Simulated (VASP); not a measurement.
# Mg2SO (P3m1) in VASP: G0W0 quasiparticle levels with PBE

Aim: the G0W0 quasiparticle levels of Mg2SO with PBE.

Program: VASP 6.6.1. These are calculated values, not measurements. Logs are shortened: lines on timing, memory, paths and dates and some standing lists are left out, and cuts for length are marked.

### Step 1. The cell of the first run

It takes space group P3m1 (No. 156, trigonal). Conventional cell: a = 3.627 Å, b = 3.627 Å, c = 5.923 Å, α = 90.00°, β = 90.00°, γ = 120.00°. Within 2.6 Å of O (site symmetry 3m) lie 4 Mg at 1.95 to 2.15 Å. S (site symmetry 3m) has 4 Mg at 2.33 to 2.45 Å within 3.1 Å. Within 2.6 Å of Mg (site symmetry 3m) lie 1 O at 1.95 Å and 3 S at 2.33 Å. Mg (site symmetry 3m) has 3 O at 2.15 Å and 1 S at 2.45 Å within 2.8 Å.

### Step 2. G0W0 quasiparticle levels, PBE

POSCAR

```
Mg2SO
1.0
    3.6271708443      0.0000000000      0.0000000000
   -1.8135854222      3.1412220951      0.0000000000
    0.0000000000      0.0000000000      5.9229709311
O S Mg
1 1 2
Direct
    0.6666666667      0.3333333333     -0.0001401517
    0.3333333333      0.6666666667      0.4966184829
    0.6666666667      0.3333333333      0.6701691253
    0.3333333333      0.6666666667      0.0833525435
```

INCAR.step1

```
PREC = Accurate
ENCUT = 500
EDIFF = 1E-8
ISMEAR = 0
SIGMA = 0.01
LREAL = False
LASPH = True
NELM = 60
ALGO = Normal
LWAVE = True
LCHARG = False
GGA = PE
```

INCAR.step2

```
PREC = Accurate
ENCUT = 500
EDIFF = 1E-8
ISMEAR = 0
SIGMA = 0.01
LREAL = False
LASPH = True
NELM = 1
ALGO = Exact
LWAVE = True
LCHARG = False
GGA = PE
NBANDS = 209
LOPTICS = True
ISTART = 1
```

INCAR.step3

```
PREC = Accurate
ENCUT = 500
EDIFF = 1E-8
ISMEAR = 0
SIGMA = 0.01
LREAL = False
LASPH = True
ALGO = EVGW0
LWAVE = False
LCHARG = False
GGA = PE
NELMGW = 1
NBANDS = 209
ENCUTGW = 120.0
NOMEGA = 96
PRECFOCK = Fast
ISTART = 1
NBANDSGW = 16
OMEGAMAX = 20
```

KPOINTS

```
Automatic mesh
0
Gamma
  6 6 2
```

Potentials or basis: VASP PAW PBE potentials, release 64 (O_GW, S_GW, Mg_GW).

Started as:

```console
$ cat potpaw_PBE.64/O_GW/POTCAR potpaw_PBE.64/S_GW/POTCAR potpaw_PBE.64/Mg_GW/POTCAR > POTCAR
$ cp INCAR.step1 INCAR
$ mpirun -np 1 vasp_std > vasp.out
$ cp INCAR.step2 INCAR
$ mpirun -np 1 vasp_std > vasp.out
$ cp INCAR.step3 INCAR
$ mpirun -np 1 vasp_std > vasp.out
```

OUTCAR:

```text
PREC = Accurate
   ENCUT = 500
   EDIFF = 1E-8
   ISMEAR = 0
   LREAL = False
   LASPH = True
   GGA = PE
   NELMGW = 1
   ENCUTGW = 120.0
   PRECFOCK = Fast
   ISTART = 1

 ion  position               nearest neighbor table
   1  0.667  0.333  1.000-   3 1.95   4 2.15   4 2.15   4 2.15
   2  0.333  0.667  0.497-   3 2.33   3 2.33   3 2.33   4 2.45
   3  0.667  0.333  0.670-   1 1.95   2 2.33   2 2.33   2 2.33
   4  0.333  0.667  0.083-   1 2.15   1 2.15   1 2.15   2 2.45

  LATTYP: Found a hexagonal cell.
 ALAT       =     3.6271708443
 C/A-ratio  =     1.6329451204

  Lattice vectors:

 A1 = (   3.6271708443,   0.0000000000,   0.0000000000)
 A2 = (  -1.8135854222,   3.1412220951,   0.0000000000)
 A3 = (   0.0000000000,   0.0000000000,   5.9229709311)

Analysis of symmetry for initial positions (statically):
=====================================================================
 Subroutine PRICEL returns:
 Original cell was already a primitive cell.

 Routine SETGRP: Setting up the symmetry group for a
 hexagonal supercell.

 Subroutine GETGRP returns: Found  6 space group operations
 (whereof  6 operations were pure point group operations)
 out of a pool of 24 trial point group operations.

The static configuration has the point symmetry C_3v.

Analysis of symmetry for dynamics (positions and initial velocities):
=====================================================================
 Subroutine PRICEL returns:
 Original cell was already a primitive cell.

 Routine SETGRP: Setting up the symmetry group for a
 hexagonal supercell.

 Subroutine GETGRP returns: Found  6 space group operations
 (whereof  6 operations were pure point group operations)
 out of a pool of 24 trial point group operations.

The dynamic configuration has the point symmetry C_3v.

 Subroutine INISYM returns: Found  6 space group operations
 (whereof  6 operations are pure point group operations),
 and found     1 'primitive' translations

----------------------------------------------------------------------------------------

                                     Primitive cell

  volume of cell :      67.4848
[... 60 lines left out ...]
  0.500000 -0.000000  0.500000      3.000000
  0.166667  0.166667  0.500000      6.000000
  0.333333  0.166667  0.500000     12.000000
  0.333333  0.333333  0.500000      2.000000
   k-points           NKPTS =     14   k-points in BZ     NKDIM =     72   number of bands    NBANDS=    209
   number of dos      NEDOS =    301   number of ions     NIONS =      4
   total plane-waves  NPLWV =  37632
   dimension x,y,z NGX =    28 NGY =   28 NGZ =   48
   dimension x,y,z NGXF=    56 NGYF=   56 NGZF=   96
   ions per type =               1   1   2
   NGX,Y,Z   is equivalent  to a cutoff of  12.83, 12.83, 13.47 a.u.
   NGXF,Y,Z  is equivalent  to a cutoff of  25.67, 25.67, 26.95 a.u.
 SYSTEM =  unknown system
   PREC   = accura    normal or accurate (medium, high low for compatibility)
   ISTART =      1    job   : 0-new  1-cont  2-samecut
   ICHARG =      0    charge: 1-file 2-atom 10-const
   ISPIN  =      1    spin polarized calculation?
   LNONCOLLINEAR =      F non collinear calculations
   LSORBIT =      F    spin-orbit coupling
   LASPH  =      T    aspherical Exc in radial PAW
   ENCUT  =  500.0 eV  36.75 Ry    6.06 a.u.   6.61  6.61 10.80*2*pi/ulx,y,z
   NELM   =     60;   NELMIN=  2; NELMDL=  0     # of ELM steps
   EDIFF  = 0.1E-07   stopping-criterion for ELM
   LREAL  =      F    real-space projection
   EDIFFG = 0.1E-06   stopping-criterion for IOM
   NSW    =      0    number of steps for IOM
   IBRION =     -1    ionic relax: 0-MD 1-quasi-New 2-CG
   NFREE  =      0    steps in history (QN), initial steepest desc. (CG)
   ISIF   =      0    stress and relaxation
   ISYM   =      3    0-nonsym 1-usesym 2-fastsym
   POTIM  = 0.5000    time-step for ionic-motion
   TEBEG  =    0.0;   TEEND  =   0.0 temperature during run
   PSTRESS=    0.0 pullay stress
   NELECT =      16.0000    total number of electrons
   NUPDOWN=      -1.0000    fix difference up-down
   EMIN   =  10.00;   EMAX   =-10.00  energy-range for DOS
   EFERMI =   0.00;   METHOD = LEGACY
   ISMEAR =     0;   SIGMA  =   0.01  broadening in eV -4-tet -1-fermi 0-gaus
   EFERMI_NEDOS =   21; number of points for ismear=-14 and -15
   IALGO  =     38    algorithm
   IMIX   =      4    mixing-type and parameters
     AMIX     =   0.40;   BMIX     =  1.00
     AMIX_MAG =   1.60;   BMIX_MAG =  1.00
  volume/ion in A,a.u.               =      16.87       113.85
  Fermi-wavevector in a.u.,A,eV,Ry     =   1.013241  1.914748 13.968520  1.026657
  Thomas-Fermi vector in A             =   2.146398
   LORBIT       =      0    0 simple, 1 ext, 2 COOP (PROOUT), +10 PAW based schemes
   GGA     = PE    functional components
   LHFCALC =     T    Hartree Fock is set to
   PRECFOCK=fast      Normal, Fast or Accurate (Low or Medium for compatibility)
   ENCUT4O =  -1.0   cutoff for four orbital integrals eV
   NKREDX  =     1    reduce k-point grid by
   NKREDY  =     1    reduce k-point grid by
   NKREDZ  =     1    reduce k-point grid by
   AEXX    =    1.0000 exact exchange contribution
   HFSCREEN=    0.0000 screening length (either q_TF or 0.3 A-1)
   HFSCREENC=   0.0000 screening length for correlation (either q_TF or 0.3 A-1)
   ENCUTFOCK=  -1.0 apply spherical cutoff to Coloumb kernel
   IVDW    =     0    specifies the selected vdW correction
   LEPSILON=     F    determine dielectric tensor
   LRPA    =     F    only Hartree local field effects (RPA)
   LRPAFORCE           =     F    calculate RPA forces
   ENCUTGW             = 120.0    cutoff for response function in eV
   ENCUTGWSOFT         =  96.0    soft cutoff for Coulomb kernel in GW response function in eV
   ENCUTLF             =  -1.0    cutoff for local field effects
   NELMGW              =     1    number of iterations in solving QP/BSE equation
   NELMHF              =     1    number of iterations in the inner HF iteration
   NKREDLFX            =     1    NKREDLFY  =   1   NKREDLFZ  =   1
 non-spin polarized calculation
 Gauss-broadening in eV      SIGMA  =   0.01
  energy-cutoff  :      500.00
  volume of cell :       67.48
 maximum number of plane-waves:      1761
 NGX is ok and might be reduce to    28
  NGX = 16; NGY = 16; NGZ = 28
   NGX = 13   NGY = 13   NGZ = 21
 maximum number of plane-waves:       214
 NGX is ok and might be reduce to    14

 QP shifts <psi_nk| G(iteration)W_0 |psi_nk>: iteration 1
 for sc-GW calculations column KS-energies equals QP-energies in previous step
 and V_xc(KS)=  KS-energies - (<T + V_ion + V_H > + <T+V_H+V_ion>^1  + <V_x>^1)

 k-point   1 :       0.0000    0.0000    0.0000
  band No.  KS-energies  QP-energies   sigma(KS)   V_xc(KS)     V^pw_x(r,r')   Z            occupation Imag(sigma)

      1     -14.7082     -16.3539     -21.5623     -19.0877     -30.5545       0.6650       2.0000       1.0239
      2      -9.6711     -10.3941     -14.2573     -13.1862     -21.2880       0.6749       2.0000       1.2662
      3      -2.0464      -3.3766     -14.2078     -12.3378     -17.6659       0.7113       2.0000       0.1082
      4       0.1075      -0.8845     -19.4570     -18.0868     -23.5336       0.7240       2.0000       0.0654
      5       0.1075      -0.8845     -19.4570     -18.0868     -23.5336       0.7240       2.0000       0.0654
      6       0.9793      -0.0390     -17.8008     -16.4278     -21.0614       0.7417       2.0000       0.0534
[... 255 lines left out ...]
      2      -8.7254      -9.3678     -14.7676     -13.7983     -21.5457       0.6627       2.0000       1.0121
      3      -1.5433      -2.7833     -15.7759     -14.0416     -19.4301       0.7150       2.0000       0.0913
      4      -1.1580      -2.4268     -14.9283     -13.1670     -18.3272       0.7203       2.0000       0.0986
      5      -1.0355      -2.2532     -17.1046     -15.4065     -21.0622       0.7171       2.0000       0.0828
      6      -0.4040      -1.7374     -13.2677     -11.4718     -15.6666       0.7425       2.0000       0.0715
[... 8 lines left out ...]
     15      12.4659      13.2372      -7.9229      -8.9230      -3.5577       0.7712       0.0000      -0.1720
     16      13.0459      13.8033      -8.0722      -9.0551      -3.5660       0.7706       0.0000      -0.1494
```

OUTCAR.step1:

```text
PREC = Accurate
   ENCUT = 500
   EDIFF = 1E-8
   ISMEAR = 0
   LREAL = False
[... 426 lines left out ...]
      1.81359      1.04707      5.92214         0.000000     -0.000000      0.113723
     -0.00000      2.09415      2.94146         0.000000      0.000000     -0.087245
      1.81359      1.04707      3.96939        -0.000000     -0.000000     -0.026214
     -0.00000      2.09415      0.49369        -0.000000      0.000000     -0.000265
 -----------------------------------------------------------------------------------
    total drift:                                0.000001     -0.000000      0.001143

  FREE ENERGIE OF THE ION-ELECTRON SYSTEM (eV)
  ---------------------------------------------------
  free  energy   TOTEN  =       -19.4976872507 eV

  energy  without entropy=      -19.4976872507  energy(sigma->0) =      -19.49768725
```

It took 6.4 min on 1 thread of Intel Xeon 6975P-C (Granite Rapids), shared host; peak memory 1.2 GiB.

What came out:

```yaml
Quasiparticle_gap: 3.32 eV
Least_direct_quasiparticle_gap: 3.32 eV
Band_gap_of_the_starting_levels_on_the_mesh: 1.58 eV
Least_direct_gap_of_the_starting_levels_on_the_mesh: 1.58 eV
```

Caveat: the k points lie up to 0.53 Å⁻¹ apart; bands, screening cutoff and mesh are small and nothing is extrapolated, so the quasiparticle values aren't converged.
